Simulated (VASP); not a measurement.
VASP runs on SrZn2Sb2 (space group P-3m1) share one base input (PBE GGA, plane waves, VASP's PBE PAW potentials (set 64)) and change the settings named in each case.

KPOINTS:
```
Automatic mesh
0
Gamma
7 7 4
0 0 0
```

### INCAR
```
SYSTEM = Sr(ZnSb)2
PREC = Accurate
ENCUT = 400
EDIFF = 1E-6
NELM = 100
ALGO = Normal
LREAL = .FALSE.
LASPH = .TRUE.
ISMEAR = 1
SIGMA = 0.1
GGA = PE
LMAXMIX = 4
LWAVE = .FALSE.
LCHARG = .FALSE.
ISIF = 2
```

**POSCAR**
```
Sr(ZnSb)2
1
    4.5128600000     0.0000000000     0.0000000000
   -2.2564300000     3.9082510000     0.0000000000
    0.0000000000     0.0000000000     7.7399000000
Sr Zn Sb
1 2 2
Direct
  0.0000000000   0.0000000000   0.0000000000
  0.6666670000   0.3333330000   0.3661500000
  0.3333330000   0.6666670000   0.6338500000
  0.3333330000   0.6666670000   0.2720300000
  0.6666670000   0.3333330000   0.7279700000
```

POTCAR, in this order: Sr_sv Zn Sb (PBE.64 set). Program: vasp_std.

```csv
change,E(σ→0) (eV/atom),pressure (GPa),largest force (eV/Å),−TS (eV)
base run,-2.9055,1.09,0.107,0.0004
GGA = RP,-2.5736,2.81,0.166,0.0001
"GGA removed, LMIXTAU = .TRUE., METAGGA = R2SCAN",-17.4581,-0.16,0.035,-0.0007
GGA = PS,-3.2859,-1.43,0.018,0.0006
GGA = RE,-2.6265,2.35,0.148,0.0001
IVDW = 11,-3.1762,-0.28,0.126,0.0004
GGA = 91,-2.9327,1.06,0.114,0.0005
```
 Energies of different potentials or functionals have different zeros. Unless said otherwise, spin-orbit coupling is left out, though it shifts the bands of the heavy elements here.

Left out are runs that ran out of time, are held back, or changed the cell or the kind of run, fixed moments of cells without a moment, rows past the twelfth, gaps on odd meshes, pressures of charged cells and columns that move by less than the noise.

The structure comes from a computed database's SrZn2Sb2 entry (P-3m1); how it stands against other phases isn't given here. The cell was not relaxed at this level, forces remain on its atoms.
